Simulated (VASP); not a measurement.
From an unnamed-code input to VASP: ScCuO₂ (strained delafossite (3R))

Unnamed-code input

```yaml
crystal:
  lattice:
    - [1.6079294805, 0.9283385184, 5.8187919295]
    - [-1.6079294805, 0.9283385184, 5.8187919295]
    - [0.0, -1.8566770368, 5.8187919295]
  atoms:
    - { symbol: Cu, position: [0.0, 0.0, 0.0] }
    - { symbol: Sc, position: [0.5, 0.5, 0.5] }
    - { symbol: O, position: [0.1063988741, 0.1063988741, 0.1063988741] }
    - { symbol: O, position: [0.8936011259, 0.8936011259, 0.8936011259] }
kpoints:
  mp_grid: { grid: [10, 10, 10] }
  band_path:
    path:
      - [0.0, 0.0, 0.0]
      - [0.5, 0.5, 0.5]
      - [0.8155052951, 0.1844947049, 0.5]
      - [0.5, -0.1844947049, 0.1844947049]
      - [0.5, 0.0, 0.0]
      - [0.3422473525, -0.3422473525, 0.0]
      - [0.6577526475, 0.0, 0.3422473525]
      - [0.5, 0.0, 0.5]
      - [0.0, 0.0, 0.5]
    npoints: 1
hamiltonian:
  xc: pbe
scf:
  occupations: { method: fermi_dirac, width: 0.02 }
  n_extra_bands: 5
output:
  forces: true
  stress: true
  eigenvalues: true
```

**Question.** Translate this input to VASP.

**Answer.** 

INCAR

```
ISMEAR = -1
LASPH = .TRUE.
NSW = 0
EDIFF = 1E-7
ISIF = 2
LCHARG = .FALSE.
GGA = PE
LWAVE = .FALSE.
SIGMA = 0.02
PREC = Accurate
NELM = 120
NBANDS = 25
ENCUT = 520
IBRION = -1
LREAL = .FALSE.
```

KPOINTS

```
KPOINTS created by Atomic Simulation Environment
0
Gamma
10 10 10
0 0 0
```

KPOINTS_OPT

```
special points
9
Reciprocal
0.0000000000 0.0000000000 0.0000000000 1
0.5000000000 0.5000000000 0.5000000000 1
0.8155052951 0.1844947049 0.5000000000 1
0.5000000000 -0.1844947049 0.1844947049 1
0.5000000000 0.0000000000 0.0000000000 1
0.3422473525 -0.3422473525 0.0000000000 1
0.6577526475 0.0000000000 0.3422473525 1
0.5000000000 0.0000000000 0.5000000000 1
0.0000000000 0.0000000000 0.5000000000 1
```

POSCAR

```
Cu Sc O
 1.0000000000000000
     1.6079294804960080    0.9283385184023043    5.8187919294999997
    -1.6079294804960080    0.9283385184023043    5.8187919294999997
     0.0000000000000000   -1.8566770368046099    5.8187919294999997
 Cu  Sc  O
   1   1   2
Cartesian
 -0.0000000000000000 -0.0000000000000000  0.0000000000000000
  0.0000000000000000 -0.0000000000000005  8.7281878942499986
 -0.0000000000000000 -0.0000000000000001  1.8573387304128537
 -0.0000000000000001 -0.0000000000000010 15.5990370580871431
```

VASP ran with the recommended PBE PAW datasets (34 valence electrons in the cell). Other inputs would serve too.

```tsv
	unnamed code	VASP
gap between bands v and c	2.20 eV	2.22 eV
least direct gap	2.20 eV	2.22 eV
pressure	-1.2 GPa	-0.2 GPa
largest force	0.07 eV/Å	0.07 eV/Å
```

Datasets and cutoffs are each program's own. VASP's cell holds 34 valence electrons and the unnamed code's 42. The unnamed code's stress includes a Pulay correction; VASP's doesn't.

The PBE single point behind this (4 atoms in its input) took 7.8 min of wall time on one MPI rank of Intel Xeon Platinum 8488C. Launch command: `mpirun -np 1 vasp_std`. The host was shared with other jobs.
